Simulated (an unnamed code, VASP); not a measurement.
## One calculation of TePdO, two programs

```
Pd O Te
1.0
     3.58300    0.00000    0.00000
    -1.79150    3.10297    0.00000
     0.00000    0.00000   29.60273
Pd O Te
1 1 1
Cartesian
  0.0000 0.0000 9.2049
  0.0000 2.0686 10.0469
  1.7915 1.0343 7.7482
```

Alike in both runs: task single point; functional PBE; k mesh 6 × 6 × 1; occupations methfessel-paxton of order 1, width 0.5 eV; no spin polarisation.

```csv
,VASP,unnamed code
version,VASP 6.6.1,unnamed code
potentials or method,"VASP PAW PBE potentials, release 64 (Pd, O, Te)",plane waves
plane-wave cutoff (eV),520,420
valence electrons in the cell,22,40
```

The unnamed code gave:

```
rms of the force components (eV/Å) : 0.171
```

Problem. What did VASP give for the same quantities?

Solution. rms of the force components (eV/Å): 0.159.

Atom by atom the forces differ by 0.012 eV/Å (rms over components). The two sets of potentials don't hold the same shells in valence.

The runs have no spin-orbit coupling, so splittings on Te are missing.

Time and hardware:

|  | VASP | unnamed code |
| --- | --- | --- |
| wall time | not given | 3.5 s |
| run on | 1 core | 4 threads |
| processor | Intel Xeon Platinum 8259CL (Skylake/Cascade Lake) | Arm Neoverse N1 |
| launch command | `mpirun -np 1 vasp_std > vasp.out` | `dft run input.yaml --threads 4 --pin off --max-ram 4608MiB --backend cpu --events-out ev --progress --plain --runs-dir out` |

Each time is that of a single run on a shared host, so it is rough. A time includes anything else that the run computed. The unnamed code was a development build.
